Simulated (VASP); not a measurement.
Level of theory: optB86b-vdW, VASP's PBE PAW potentials (set 64) (plane waves; VASP 6.6.1).

A VASP calculation is set up with these files.

**KPOINTS**
```
Automatic mesh
0
Gamma
10 10 10
0 0 0
```

INCAR:
```
LUSE_VDW  =  .TRUE.
AGGAC  =  0.0
GGA  =  MK
LASPH  =  .TRUE.
LMAXMIX  =  6
ALGO  =  Normal   # blocked Davidson
LWAVE  =  .FALSE.
PREC  =  Accurate
EDIFF  =  1E-7   # SCF stop (eV)
SIGMA  =  0.1   # width (eV)
SYSTEM  =  HgSe
PARAM1  =  0.1234
ISIF  =  2
ISMEAR  =  1   # Methfessel-Paxton
PARAM2  =  1.0
LCHARG  =  .FALSE.
ENCUT  =  520
LREAL  =  .FALSE.   # projection in real space or not
NELM  =  100   # most electronic steps
```

File POSCAR:
```
HgSe
1
    0.0000000000     3.1661486323     3.1661486323
    3.1661486323     0.0000000000     3.1661486323
    3.1661486323     3.1661486323     0.0000000000
Hg Se
1 1
Direct
  0.0000000000   0.0000000000   0.0000000000
  0.2500000000   0.2500000000   0.2500000000
```

POTCAR, in this order: Hg Se (PBE.64 set). Program: vasp_std.

Output

**OSZICAR**
```
       N       E                     dE             d eps       ncg     rms          rms(c)
DAV:   1     0.116834769510E+03    0.11683E+03   -0.83604E+03  1230   0.121E+03
DAV:   2     0.500953703199E+01   -0.11183E+03   -0.10596E+03  1342   0.276E+02
DAV:   3    -0.469105717625E-01   -0.50564E+01   -0.50215E+01  1497   0.600E+01
DAV:   4    -0.771526370988E-01   -0.30242E-01   -0.30231E-01  1287   0.480E+00
DAV:   5    -0.773289527024E-01   -0.17632E-03   -0.17630E-03  1442   0.349E-01    0.609E+00
DAV:   6     0.219515057728E+00    0.29684E+00   -0.64527E-01  1754   0.118E+01    0.496E+00
DAV:   7     0.226168654443E+00    0.66536E-02   -0.10863E-01  1272   0.270E+00    0.242E+00
DAV:   8     0.227110231388E+00    0.94158E-03   -0.11873E-02  1307   0.154E+00    0.172E-01
DAV:   9     0.227268925882E+00    0.15869E-03   -0.18808E-03  1432   0.644E-01    0.567E-02
DAV:  10     0.227266281096E+00   -0.26448E-05   -0.17813E-04  1292   0.185E-01    0.321E-02
DAV:  11     0.227253886931E+00   -0.12394E-04   -0.40766E-05  1307   0.739E-02    0.109E-02
DAV:  12     0.227255470404E+00    0.15835E-05   -0.68393E-06  1321   0.348E-02    0.450E-03
DAV:  13     0.227255449086E+00   -0.21318E-07   -0.86692E-07  1267   0.657E-03
   1 F= 0.22725545E+00 E0= 0.22719416E+00  d E =0.183867E-03
```

File OUTCAR:
```
------------------------ aborting loop because EDIFF is reached ----------------------------------------
  FORCE on cell =-STRESS in cart. coord.  units (eV):
  Direction    XX          YY          ZZ          XY          YZ          ZX
  --------------------------------------------------------------------------------------
  Total       -0.9479902     -0.9479902     -0.9479902      0.0000000      0.0000000      0.0000000
  in kB      -23.9271269    -23.9271269    -23.9271269      0.0000000      0.0000000      0.0000000
  external PRESSURE =     -23.9271269 kB  Pullay stress =       0.0000000 kB
  volume of cell :       63.48
      direct lattice vectors                 reciprocal lattice vectors
     0.000000000  3.166148632  3.166148632    -0.157920571  0.157920571  0.157920571
     3.166148632  0.000000000  3.166148632     0.157920571 -0.157920571  0.157920571
     3.166148632  3.166148632  0.000000000     0.157920571  0.157920571 -0.157920571
  FREE ENERGIE OF THE ION-ELECTRON SYSTEM (eV)
  ---------------------------------------------------
  free  energy   TOTEN  =         0.2272554491 eV

  energy  without entropy=        0.2270715820  energy(sigma->0) =        0.22719416
```
(Selected blocks of OUTCAR.)

The compound is HgSe in the zinc blende structure. This cell is one point of a volume scan, at 1.06 of the reference volume.
